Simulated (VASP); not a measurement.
All values below come from PBE GGA, VASP's PBE PAW potentials (set 64) (plane waves; VASP).

Input for VASP

### POSCAR
```
Nb(110) slab
1
    2.8653409868     0.0000000000    -0.0000000000
   -0.9551136623     2.7014695149    -0.0000000000
    0.0000000000    -0.0000000000    24.3973034444
Nb
4
Direct
  0.7500000000   0.2500000000   0.3561600000
  0.2500000000   0.7500000000   0.4520530000
  0.7500000000   0.2500000000   0.5479470000
  0.2500000000   0.7500000000   0.6438400000
```

File KPOINTS:
```
Automatic mesh
0
Gamma
10 10 1
0 0 0
```

**INCAR**
```
SYSTEM = Nb(110) slab
PREC = Normal; ENCUT = 400; LREAL = .False.
LASPH = .True.
EDIFF = 1E-5; NELM = 100; NELMIN = 4
ALGO = Normal; LMAXMIX = 4
ISMEAR = 1; SIGMA = 0.1
GGA = PE
IBRION = 2; NSW = 50; ISIF = 2
EDIFFG = -0.03
LWAVE = .True.; LCHARG = .False.
DIPOL = 0.5 0.5 0.5
LDIPOL = .True.; IDIPOL = 3
```

POTCAR, in this order: Nb_sv (PBE.64 set). Program: vasp_std.

Output

### OUTCAR
```
 ion  position               nearest neighbor table
   1  0.750  0.250  0.356-   2 2.87   2 2.87
   2  0.250  0.750  0.452-   1 2.87   1 2.87   3 2.87   3 2.87
   3  0.750  0.250  0.548-   4 2.87   4 2.87   2 2.87   2 2.87
   4  0.250  0.750  0.644-   3 2.87   3 2.87
  LATTYP: Found a base centered orthorhombic cell.
 ALAT       =     3.3086108824
 B/A-ratio  =     1.4142135405
 C/A-ratio  =     7.3738811578
 Subroutine PRICEL returns:
 Original cell was already a primitive cell.
 Subroutine GETGRP returns: Found  8 space group operations
The static configuration has the point symmetry C_2h.
 The point group associated with its full space group is D_2h.
The dynamic configuration has the point symmetry C_2h.
 Subroutine INISYM returns: Found  8 space group operations
 Subroutine IBZKPT returns following result:
 Found     31 irreducible k-points:

 Following reciprocal coordinates:
            Coordinates               Weight
  0.000000  0.000000  0.000000      1.000000
  0.100000  0.000000  0.000000      4.000000
  0.200000  0.000000  0.000000      4.000000
  0.300000  0.000000  0.000000      4.000000
  0.400000  0.000000  0.000000      4.000000
  0.500000  0.000000  0.000000      2.000000
  0.100000  0.100000  0.000000      2.000000
  0.200000  0.100000  0.000000      4.000000
  0.300000  0.100000  0.000000      4.000000
  0.400000  0.100000  0.000000      4.000000
  0.500000  0.100000  0.000000      4.000000
 -0.400000  0.100000  0.000000      4.000000
 -0.300000  0.100000  0.000000      4.000000
 -0.200000  0.100000  0.000000      4.000000
 -0.100000  0.100000  0.000000      2.000000
  0.200000  0.200000  0.000000      2.000000
  0.300000  0.200000  0.000000      4.000000
  0.400000  0.200000  0.000000      4.000000
  0.500000  0.200000  0.000000      4.000000
 -0.400000  0.200000  0.000000      4.000000
 -0.300000  0.200000  0.000000      4.000000
 -0.200000  0.200000  0.000000      2.000000
  0.300000  0.300000  0.000000      2.000000
  0.400000  0.300000  0.000000      4.000000
  0.500000  0.300000  0.000000      4.000000
 -0.400000  0.300000  0.000000      4.000000
 -0.300000  0.300000  0.000000      2.000000
  0.400000  0.400000  0.000000      2.000000
  0.500000  0.400000  0.000000      4.000000
 -0.400000  0.400000  0.000000      2.000000
  0.500000  0.500000  0.000000      1.000000
   k-points           NKPTS =     31   k-points in BZ     NKDIM =     31   number of bands    NBANDS=     31
   number of dos      NEDOS =    301   number of ions     NIONS =      4
   total plane-waves  NPLWV =  23520
   dimension x,y,z NGX =    14 NGY =   14 NGZ =  120
   dimension x,y,z NGXF=    28 NGYF=   28 NGZF=  240
   ions per type =               4
   PREC   = normal    normal or accurate (medium, high low for compatibility)
   ISTART =      0    job   : 0-new  1-cont  2-samecut
   ICHARG =      2    charge: 1-file 2-atom 10-const
   ISPIN  =      1    spin polarized calculation?
   LNONCOLLINEAR =      F non collinear calculations
   LSORBIT =      F    spin-orbit coupling
   INIWAV =      1    electr: 0-lowe 1-rand  2-diag
   ENCUT  =  400.0 eV  29.40 Ry    5.42 a.u.   4.67  4.67 39.79*2*pi/ulx,y,z
   NELM   =    100;   NELMIN=  4; NELMDL= -5     # of ELM steps
   EDIFF  = 0.1E-04   stopping-criterion for ELM
   LREAL  =      F    real-space projection
   NLSPLINE    = F    spline interpolate recip. space projectors
   LMAXMIX     =    4 max onsite mixed and CHGCAR
   VOSKOWN=      0    Vosko Wilk Nusair interpolation
   EDIFFG = -.3E-01   stopping-criterion for IOM
   NSW    =     50    number of steps for IOM
   NBLOCK =      1;   KBLOCK =     50    inner block; outer block
...
```

### OSZICAR
```
       N       E                     dE             d eps       ncg     rms          rms(c)
DAV:   1     0.464687885359E+03    0.46469E+03   -0.27446E+04  2666   0.128E+03
DAV:   2     0.525311010163E+01   -0.45943E+03   -0.45094E+03  2492   0.496E+02
DAV:   3    -0.380019728340E+02   -0.43255E+02   -0.42447E+02  3068   0.965E+01
DAV:   4    -0.422898180484E+02   -0.42878E+01   -0.42304E+01  3220   0.315E+01
DAV:   5    -0.426532518758E+02   -0.36343E+00   -0.35844E+00  3073   0.742E+00    0.147E+01
DAV:   6    -0.486989544577E+02   -0.60457E+01   -0.82812E+01  2940   0.430E+01    0.149E+01
DAV:   7    -0.404165286814E+02    0.82824E+01   -0.10769E+02  2837   0.308E+01    0.644E+00
DAV:   8    -0.387701448854E+02    0.16464E+01   -0.11036E+01  2857   0.134E+01    0.260E+00
DAV:   9    -0.387772440407E+02   -0.70992E-02   -0.10846E+00  3004   0.485E+00    0.178E+00
DAV:  10    -0.387863146118E+02   -0.90706E-02   -0.86787E-02  2728   0.205E+00    0.940E-01
DAV:  11    -0.387854338026E+02    0.88081E-03   -0.38054E-02  3132   0.159E+00    0.181E-01
DAV:  12    -0.387858707809E+02   -0.43698E-03   -0.35392E-03  3127   0.337E-01    0.113E-01
DAV:  13    -0.387861566070E+02   -0.28583E-03   -0.94731E-04  3156   0.167E-01    0.628E-02
DAV:  14    -0.387861761734E+02   -0.19566E-04   -0.39174E-04  2678   0.126E-01    0.241E-02
DAV:  15    -0.387863208535E+02   -0.14468E-03   -0.19376E-04  2095   0.585E-02    0.178E-02
DAV:  16    -0.387864386896E+02   -0.11784E-03   -0.55704E-05  1949   0.423E-02    0.105E-02
DAV:  17    -0.387864916436E+02   -0.52954E-04   -0.84815E-06  1619   0.201E-02    0.558E-03
DAV:  18    -0.387865345818E+02   -0.42938E-04   -0.67280E-06  1623   0.150E-02    0.388E-03
DAV:  19    -0.387865491519E+02   -0.14570E-04   -0.24902E-06  1553   0.990E-03    0.184E-03
DAV:  20    -0.387865594508E+02   -0.10299E-04   -0.32907E-06  1592   0.946E-03    0.201E-03
DAV:  21    -0.387865641403E+02   -0.46895E-05   -0.93357E-07  1479   0.725E-03
   1 F= -.38786564E+02 E0= -.38786897E+02  d E =-.387866E+02
       N       E                     dE             d eps       ncg     rms          rms(c)
DAV:   1    -0.387702704965E+02    0.16289E-01   -0.92798E+00  2090   0.253E+01    0.524E-01
DAV:   2    -0.388244679089E+02   -0.54197E-01   -0.54410E-01  2691   0.593E+00    0.450E-01
DAV:   3    -0.388193626747E+02    0.51052E-02   -0.86051E-02  2802   0.218E+00    0.311E-01
DAV:   4    -0.388166576267E+02    0.27050E-02   -0.15541E-02  2891   0.966E-01    0.149E-01
DAV:   5    -0.388166937265E+02   -0.36100E-04   -0.17581E-03  2880   0.359E-01    0.493E-02
DAV:   6    -0.388167224877E+02   -0.28761E-04   -0.23666E-04  3032   0.995E-02    0.162E-02
DAV:   7    -0.388167245980E+02   -0.21102E-05   -0.34361E-05  1864   0.415E-02
   2 F= -.38816725E+02 E0= -.38816785E+02  d E =-.301605E-01
       N       E                     dE             d eps       ncg     rms          rms(c)
DAV:   1    -0.385009276490E+02    0.31579E+00   -0.59109E+01  2098   0.642E+01    0.166E+00
DAV:   2    -0.388431279031E+02   -0.34220E+00   -0.34964E+00  2568   0.152E+01    0.903E-01
DAV:   3    -0.388498407795E+02   -0.67129E-02   -0.53972E-01  2913   0.545E+00    0.907E-01
DAV:   4    -0.388201274784E+02    0.29713E-01   -0.20861E-01  2839   0.309E+00    0.410E-01
DAV:   5    -0.388197036685E+02    0.42381E-03   -0.15671E-02  2626   0.111E+00    0.146E-01
DAV:   6    -0.388199845734E+02   -0.28090E-03   -0.21681E-03  3076   0.286E-01    0.491E-02
DAV:   7    -0.388199839029E+02    0.67049E-06   -0.51986E-04  2884   0.182E-01    0.256E-02
DAV:   8    -0.388199770737E+02    0.68292E-05   -0.78352E-05  2197   0.841E-02
   3 F= -.38819977E+02 E0= -.38819592E+02  d E =-.334129E-01
       N       E                     dE             d eps       ncg     rms          rms(c)
DAV:   1    -0.387659415282E+02    0.54042E-01   -0.13420E+01  2090   0.306E+01    0.521E-01
DAV:   2    -0.388362789980E+02   -0.70337E-01   -0.72312E-01  2491   0.703E+00    0.413E-01
DAV:   3    -0.388360212382E+02    0.25776E-03   -0.47737E-02  2898   0.159E+00    0.350E-01
DAV:   4    -0.388345922177E+02    0.14290E-02   -0.15985E-02  2855   0.963E-01    0.267E-01
DAV:   5    -0.388340739327E+02    0.51829E-03   -0.53556E-03  2757   0.649E-01    0.680E-02
DAV:   6    -0.388341177062E+02   -0.43773E-04   -0.59102E-04  2673   0.194E-01    0.264E-02
DAV:   7    -0.388341199235E+02   -0.22173E-05   -0.66919E-05  2421   0.637E-02
   4 F= -.38834120E+02 E0= -.38835091E+02  d E =-.475558E-01
       N       E                     dE             d eps       ncg     rms          rms(c)
DAV:   1    -0.388311796036E+02    0.29381E-02   -0.14394E+00  1954   0.102E+01    0.199E-01
DAV:   2    -0.388387647414E+02   -0.75851E-02   -0.78400E-02  2098   0.246E+00    0.174E-01
DAV:   3    -0.388387306632E+02    0.34078E-04   -0.13802E-02  2852   0.837E-01    0.130E-01
DAV:   4    -0.388382947137E+02    0.43595E-03   -0.22826E-03  3310   0.357E-01    0.814E-02
DAV:   5    -0.388382991179E+02   -0.44041E-05   -0.36546E-04  3151   0.219E-01    0.172E-02
DAV:   6    -0.388383002468E+02   -0.11290E-05   -0.52859E-05  2334   0.553E-02
   5 F= -.38838300E+02 E0= -.38838840E+02  d E =-.418032E-02
       N       E                     dE             d eps       ncg     rms          rms(c)
DAV:   1    -0.387813932466E+02    0.56906E-01   -0.13026E+01  1962   0.307E+01    0.701E-01
DAV:   2    -0.388528427748E+02   -0.71450E-01   -0.72886E-01  2106   0.761E+00    0.574E-01
DAV:   3    -0.388519371623E+02    0.90561E-03   -0.15533E-01  2828   0.280E+00    0.434E-01
DAV:   4    -0.388463745116E+02    0.55627E-02   -0.27682E-02  3232   0.125E+00    0.256E-01
DAV:   5    -0.388462922920E+02    0.82220E-04   -0.33249E-03  2974   0.701E-01    0.513E-02
DAV:   6    -0.388463236266E+02   -0.31335E-04   -0.58060E-04  2848   0.171E-01    0.349E-02
DAV:   7    -0.388463154120E+02    0.82146E-05   -0.10295E-04  2719   0.116E-01    0.144E-02
DAV:   8    -0.388463221637E+02   -0.67517E-05   -0.13875E-05  1613   0.310E-02
   6 F= -.38846322E+02 E0= -.38845807E+02  d E =-.122022E-01
       N       E                     dE             d eps       ncg     rms          rms(c)
DAV:   1    -0.385719395300E+02    0.27438E+00   -0.52463E+01  1986   0.617E+01    0.153E+00
DAV:   2    -0.388598343027E+02   -0.28789E+00   -0.29677E+00  2087   0.155E+01    0.106E+00
DAV:   3    -0.388685448944E+02   -0.87106E-02   -0.62093E-01  2828   0.542E+00    0.896E-01
DAV:   4    -0.388430187679E+02    0.25526E-01   -0.12694E-01  3128   0.272E+00    0.535E-01
DAV:   5    -0.388425645699E+02    0.45420E-03   -0.15683E-02  2780   0.152E+00    0.113E-01
DAV:   6    -0.388426488551E+02   -0.84285E-04   -0.28431E-03  2854   0.397E-01    0.780E-02
DAV:   7    -0.388425897439E+02    0.59111E-04   -0.45964E-04  3029   0.242E-01    0.313E-02
DAV:   8    -0.388426141472E+02   -0.24403E-04   -0.66735E-05  2400   0.626E-02    0.138E-02
DAV:   9    -0.388426211825E+02   -0.70353E-05   -0.93313E-06  1631   0.344E-02
   7 F= -.38842621E+02 E0= -.38842634E+02  d E =-.850126E-02
       N       E                     dE             d eps       ncg     rms          rms(c)
DAV:   1    -0.387281697211E+02    0.11444E+00   -0.23323E+01  1962   0.411E+01    0.831E-01
DAV:   2    -0.388533019180E+02   -0.12513E+00   -0.12944E+00  2037   0.976E+00    0.709E-01
DAV:   3    -0.388566171415E+02   -0.33152E-02   -0.21050E-01  2868   0.343E+00    0.610E-01
DAV:   4    -0.388486831393E+02    0.79340E-02   -0.33803E-02  3069   0.139E+00    0.428E-01
DAV:   5    -0.388482112238E+02    0.47192E-03   -0.77555E-03  3356   0.891E-01    0.105E-01
DAV:   6    -0.388482686578E+02   -0.57434E-04   -0.98995E-04  2526   0.209E-01    0.545E-02
DAV:   7    -0.388482329049E+02    0.35753E-04   -0.24598E-04  3268   0.148E-01    0.221E-02
DAV:   8    -0.388482424046E+02   -0.94996E-05   -0.61495E-05  2241   0.757E-02
   8 F= -.38848242E+02 E0= -.38847650E+02  d E =-.141225E-01
```

**OUTCAR**
```
------------------------ aborting loop because EDIFF is reached ----------------------------------------
  FORCE on cell =-STRESS in cart. coord.  units (eV):
  Direction    XX          YY          ZZ          XY          YZ          ZX
  --------------------------------------------------------------------------------------
  Total       -2.3800842     -2.1031262     -0.4829232      0.3916780      0.0000000      0.0000000
  in kB      -20.1922489    -17.8425823     -4.0970421      3.3229330      0.0000000      0.0000000
  external PRESSURE =     -14.0439578 kB  Pullay stress =       0.0000000 kB
  volume of cell :      188.85
      direct lattice vectors                 reciprocal lattice vectors
     2.865340987  0.000000000  0.000000000     0.348998602  0.123389633  0.000000000
    -0.955113662  2.701469515  0.000000000     0.000000000  0.370168900  0.000000000
     0.000000000  0.000000000 24.397303444     0.000000000  0.000000000  0.040988136
 POSITION                                       TOTAL-FORCE (eV/Angst)
 -----------------------------------------------------------------------------------
      1.91023      0.67537      8.80365         0.000000     -0.000000      0.004757
     -0.00000      2.02610     11.01347         0.000000      0.000000      0.004950
      1.91023      0.67537     13.38384         0.000000      0.000000     -0.004950
     -0.00000      2.02610     15.59365        -0.000000      0.000000     -0.004757
 -----------------------------------------------------------------------------------
    total drift:                                0.000000      0.000000     -0.000000
  FREE ENERGIE OF THE ION-ELECTRON SYSTEM (eV)
  ---------------------------------------------------
  free  energy   TOTEN  =       -38.8482424046 eV

  energy  without entropy=      -38.8464648237  energy(sigma->0) =      -38.84764988

 reached required accuracy - stopping structural energy minimisation
```
(Selected blocks of OUTCAR.)

CONTCAR:
```
Nb(110) slab
   1.00000000000000
     2.8653409868000002    0.0000000000000000    0.0000000000000000
    -0.9551136623000001    2.7014695148999999    0.0000000000000000
     0.0000000000000000    0.0000000000000000   24.3973034443999985
  Nb
     4
Direct
     0.7500000000000000    0.2500000000000000    0.3608453183345394
     0.2500000000000000    0.7500000000000000    0.4514215001856373
     0.7500000000000000    0.2500000000000000    0.5485784998143627
     0.2500000000000000    0.7500000000000000    0.6391546816654606
```

OUTCAR:
```
 val. band max:        1.6349567795   @ k =   0.3000   0.1000   0.0000

 cond. band min:       1.6562269243   @ k =  -0.4000   0.3000   0.0000


 Fermi energy:         1.6438921787

 k-point     1 :       0.0000    0.0000    0.0000
  band No.  band energies     occupation
      1     -52.9070      2.00000
      2     -52.8956      2.00000
      3     -52.6590      2.00000
      4     -52.5615      2.00000
      5     -29.4784      2.00000
      6     -29.2604      2.00000
      7     -28.6374      2.00000
      8     -28.5950      2.00000
      9     -28.5557      2.00000
     10     -28.2807      2.00000
     11     -28.2807      2.00000
     12     -28.2529      2.00000
     13     -28.2300      2.00000
     14     -28.1021      2.00000
     15     -28.0990      2.00000
     16     -28.0928      2.00000
     17      -3.9102      2.00000
     18      -2.9057      2.00000
     19      -2.1143      2.00000
     20      -2.0959      2.00000
     21      -0.0419      2.00000
     22       0.3145      2.00000
     23       1.1336      2.00000
     24       1.2249      2.00000
     25       1.4165      2.00598
     26       1.8111     -0.03959
     27       1.8656     -0.00746
     28       2.1348     -0.00000
     29       2.5812     -0.00000
     30       3.1838     -0.00000
     31       3.5372     -0.00000

 k-point     2 :       0.1000    0.0000    0.0000
  band No.  band energies     occupation
      1     -52.8924      2.00000
      2     -52.8822      2.00000
      3     -52.6484      2.00000
      4     -52.5548      2.00000
      5     -29.4465      2.00000
      6     -29.2543      2.00000
      7     -28.7424      2.00000
      8     -28.6529      2.00000
      9     -28.5150      2.00000
     10     -28.3562      2.00000
     11     -28.3295      2.00000
     12     -28.3032      2.00000
     13     -28.1994      2.00000
     14     -28.1796      2.00000
     15     -28.1417      2.00000
     16     -28.1042      2.00000
     17      -3.6151      2.00000
...
```

The cell is a thin slab with vacuum, built from Nb (bcc): (110) face.
